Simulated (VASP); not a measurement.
Given:

```
NbN
1.0
    0.00000     2.25225     2.25081
    2.21533     0.00000     2.25081
    2.21533     2.25225     0.00000
Nb N
1 1
Cartesian
  0.00000   0.00000   0.00000
  2.27924   2.25225   2.25081
```

These are PBE GGA, VASP's PBE PAW potentials (set 64) (plane waves; VASP 6.6.1) values and carry that method's errors. Numerical set-up: 520 eV cut-off, 13×13×13 Γ-centred mesh, first-order Methfessel-Paxton smearing of 0.10 eV, potentials Nb_sv N.

**Question.** Give the stress tensor in GPa (positive for a compressed cell).

**Answer.** 
```
 -4.23    0.00    0.00
  0.00  -14.21    0.00
  0.00    0.00  -13.90
```
The pressure is its mean diagonal, -10.78 GPa.

The compound is NbN in the rock salt structure, the cubic δ form, which competes with hexagonal ones. The cell was not relaxed at this level, atoms are displaced from their ideal sites. VASP warned that the highest band is occupied, so more bands are needed.
